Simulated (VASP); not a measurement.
Here is the system:

```yaml
crystal:
  lattice:
    - [3.16524, 0.00000, 0.00000]
    - [0.00000, 3.16524, 0.00000]
    - [0.00000, 0.00000, 3.16524]
  atoms:
    - { symbol: Cr, position: [0.00000, 0.00000, 0.00000] }
    - { symbol: Sb, position: [0.50000, 0.50000, 0.50000] }
```

These are PBEsol GGA, VASP's PBE PAW potentials (set 64) (plane waves; VASP 6.6.1) values and carry that method's errors. Settings: 400 eV cut-off, 13×13×13 Γ-centred mesh, tetrahedra with Blöchl corrections, potentials Cr_pv Sb.

Unless said otherwise, spin-orbit coupling is left out, though it shifts the bands of the heavy elements here.

Q: What does the run give for the energy per atom (σ→0), band gap (on the k-mesh) with the smallest direct gap where there is one?

A: 
* **band gap (on the k-mesh)**: none (metal, semimetal or under 0.01 eV)
* **energy per atom (σ→0)**: -6.950 eV/atom

Total energies compare only between runs with the same potentials, cut-off and functional.

The structure was generated: CrSb was put into the CsCl type type (Pm-3m), which need not be its known phase. It was relaxed first, which changed the volume by -33 %. The run is not spin-polarised, so no magnetic state was tried. The electron count is odd and the run is not spin-polarised, which forces a metal.
